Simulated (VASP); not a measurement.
Given:

```
CELL_PARAMETERS angstrom
      5.02446     0.00000     0.00000
      0.00000     5.02446     0.00000
      0.00000     0.00000     5.02446
ATOMIC_POSITIONS crystal
  K  0.50000 0.50000 0.50000
  Au 0.00000 0.00000 0.00000
  Cl 0.50000 0.00000 0.00000
  Cl 0.00000 0.50000 0.00000
  Cl 0.00000 0.00000 0.50000
```

All values below come from PBEsol GGA, VASP's PBE PAW potentials (set 64) (plane waves; VASP 6.6.1). Settings: 400 eV cut-off, 7×7×7 Γ-centred mesh, tetrahedra with Blöchl corrections, potentials K_sv Au Cl.

The cores are frozen, which limits the accuracy of field gradients.

### Question
Give the principal components of the electric field gradient (V/Å²) and the asymmetry η at each nucleus.

### Answer

```json
[
 {"atom": "K1", "Vxx": "0.0", "Vyy": "0.0", "Vzz": "0.0", "η": "-"},
 {"atom": "Au2", "Vxx": "0.0", "Vyy": "0.0", "Vzz": "0.0", "η": "-"},
 {"atom": "Cl3", "Vxx": "-124.0", "Vyy": "-124.0", "Vzz": "248.1", "η": "0.00"},
 {"atom": "Cl4", "Vxx": "-124.0", "Vyy": "-124.0", "Vzz": "248.1", "η": "0.00"},
 {"atom": "Cl5", "Vxx": "-124.0", "Vyy": "-124.0", "Vzz": "248.1", "η": "0.00"}
]
```

The structure comes from a computed database's KAuCl3 entry (Pm-3m); how it stands against other phases isn't given here. The run had no spin polarisation, and the five-atom cubic cell keeps all gold atoms equal, formally Au(II). Gold halides of this type tend to split into Au(I) and Au(III) with shifted halogens, which would change the gradients. It was relaxed first, which changed the volume by -7 %.
